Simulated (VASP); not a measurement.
These are PBE GGA with D3 dispersion (Becke-Johnson damping), VASP's PBE PAW potentials (set 64) (plane waves; VASP 6.6.1) values and carry that method's errors.

The input files of a VASP run:

**KPOINTS**
```
Automatic mesh
0
Gamma
13 13 12
0 0 0
```

**INCAR**
```
ALGO=Normal
EDIFF=1E-7
ENCUT=400
GGA=PE
ISIF=2
ISMEAR=-5
IVDW=12
LASPH=T
LCHARG=T
LMAXMIX=4
LORBIT=11
LREAL=F
LWAVE=F
NEDOS=601
NELM=100
PREC=Accurate
SYSTEM=NbRu
```

**POSCAR**
```
NbRu
3.0445090
  1.0000000130   0.0000000000   0.0000000000
  0.0000000000   1.0000000130   0.0000000000
  0.0000000000   0.0000000000   1.0953599501
Ru Nb
1 1
Cart
  0.5000000065   0.5000000065   0.5476799751
  0.0000000000   0.0000000000   0.0000000000
```

POTCAR, in this order: Ru_pv Nb_sv (PBE.64 set). Program: vasp_std.

What will the output report for the number of irreducible k-points (NKPTS), number of bands (NBANDS), largest plane-wave count, number of space-group operations, FFT grid (NGX, NGY, NGZ)?

```yaml
number of irreducible k-points (NKPTS): 196
number of bands (NBANDS): 17
largest_plane_wave_count: 579
number_of_space_group_operations: 16
FFT grid (NGX, NGY, NGZ): 20 × 20 × 24
```

The structure comes from a measured NbRu entry (P4/mmm) of the Crystallography Open Database, whose conditions weren't checked. It was relaxed first. The electron count is odd and the run is not spin-polarised, which forces a metal.
